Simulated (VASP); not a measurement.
Method: PBEsol GGA, VASP's PBE PAW potentials (set 64) (plane waves; VASP).

VASP ran on this input.

KPOINTS:
```
Automatic mesh
0
Gamma
5 5 5
0 0 0
```

**INCAR**
```
! general
SYSTEM =Hf2Ge
PREC   =Accurate
ENCUT  =300
LREAL  =.FALSE.
LASPH  =.TRUE.   ! aspherical one-centre terms

! electronic loop
EDIFF  =1E-6   ! SCF stop (eV)
NELM   =100   ! most electronic steps
ALGO   =Normal
LMAXMIX=6

! smearing
ISMEAR =0   ! Gaussian
SIGMA  =0.1   ! width (eV)

! functional
GGA    =PS

! ions
ISIF   =2

! output
LWAVE  =.FALSE.
LCHARG =.FALSE.
```

**POSCAR**
```
Hf2Ge
1
   -3.2580300000     3.2580300000     2.6205400000
    3.2580300000    -3.2580300000     2.6205400000
    3.2580300000     3.2580300000    -2.6205400000
Hf Ge
4 2
Direct
  0.3420560000   0.1461910000   0.4832180000
  0.6698540000   0.8499140000   0.5046920000
  0.1696540000   0.6649890000   0.8175220000
  0.8499000000   0.3529060000   0.2090930000
  0.2412440000   0.2486590000  -0.0111930000
  0.7272920000   0.7373420000  -0.0033320000
```

POTCAR, in this order: Hf_pv Ge_d (PBE.64 set). Program: vasp_std.

What VASP printed:

**OSZICAR**
```
       N       E                     dE             d eps       ncg     rms          rms(c)
DAV:   1     0.472329504768E+03    0.47233E+03   -0.26213E+04  6232   0.241E+03
DAV:   2     0.131187808063E+02   -0.45921E+03   -0.44819E+03  5080   0.623E+02
DAV:   3    -0.551845322642E+02   -0.68303E+02   -0.66893E+02  6040   0.144E+02
DAV:   4    -0.582775906217E+02   -0.30931E+01   -0.30645E+01  6208   0.341E+01
DAV:   5    -0.583619513892E+02   -0.84361E-01   -0.84289E-01  6224   0.566E+00    0.975E+01
DAV:   6    -0.564585947495E+02    0.19034E+01   -0.32037E+00  6768   0.784E+00    0.592E+01
DAV:   7    -0.560485804053E+02    0.41001E+00   -0.31416E+00  5744   0.896E+00    0.487E+00
DAV:   8    -0.559878967692E+02    0.60684E-01   -0.34479E-01  6096   0.329E+00    0.182E+00
DAV:   9    -0.559881516693E+02   -0.25490E-03   -0.40323E-02  6304   0.992E-01    0.110E+00
DAV:  10    -0.559874456834E+02    0.70599E-03   -0.64020E-03  7136   0.509E-01    0.500E-01
DAV:  11    -0.559874119936E+02    0.33690E-04   -0.49101E-04  6744   0.149E-01    0.515E-02
DAV:  12    -0.559874075528E+02    0.44408E-05   -0.61561E-05  7056   0.664E-02    0.179E-02
DAV:  13    -0.559874070281E+02    0.52472E-06   -0.60841E-06  5872   0.382E-02
   1 F= -.55987407E+02 E0= -.55981092E+02  d E =-.126299E-01
```

**OUTCAR**
```
------------------------ aborting loop because EDIFF is reached ----------------------------------------
  FORCE on cell =-STRESS in cart. coord.  units (eV):
  Direction    XX          YY          ZZ          XY          YZ          ZX
  --------------------------------------------------------------------------------------
  Total        0.3613060      2.1474041      0.0949411      0.3111165      0.4356237      0.0229106
  in kB        5.2026528     30.9217039      1.3671119      4.4799449      6.2727959      0.3299024
  external PRESSURE =      12.4971562 kB  Pullay stress =       0.0000000 kB
  volume of cell :      111.27
      direct lattice vectors                 reciprocal lattice vectors
    -3.258030000  3.258030000  2.620540000     0.000000000  0.153466972  0.190800369
     3.258030000 -3.258030000  2.620540000     0.153466972  0.000000000  0.190800369
     3.258030000  3.258030000 -2.620540000     0.153466972  0.153466972  0.000000000
 POSITION                                       TOTAL-FORCE (eV/Angst)
 -----------------------------------------------------------------------------------
      0.93620      2.21247      0.01318         0.576285      0.361334     -0.045051
      2.23094      1.05766      2.66005        -0.039700     -0.496027     -0.494937
      4.27733      1.04969      0.04487         0.553367     -0.680924     -0.400233
     -0.93799      2.30045      2.60406        -0.654870     -0.413872      0.139123
      3.24572      3.19740     -1.30740         0.148830      0.652777     -0.129506
      3.27992      3.21443      1.22632        -0.583912      0.576713      0.930604
 -----------------------------------------------------------------------------------
    total drift:                               -0.000354     -0.000484      0.000341
  FREE ENERGIE OF THE ION-ELECTRON SYSTEM (eV)
  ---------------------------------------------------
  free  energy   TOTEN  =       -55.9874070281 eV

  energy  without entropy=      -55.9747771364  energy(sigma->0) =      -55.98109208
```
(Selected blocks of OUTCAR.)

At this cut-off the stress carries a Pulay error, which pulls relaxed volumes low.

The cell comes from a computed database's Hf2Ge entry (I4/mcm), but the atoms were moved at random off their sites, which leaves no symmetry and gives the large forces; how it stands against other phases isn't given here. The cell was not relaxed at this level. The k-mesh is coarse (spacing up to 0.31 per Å, 2π included), so the numbers may not be converged in it.
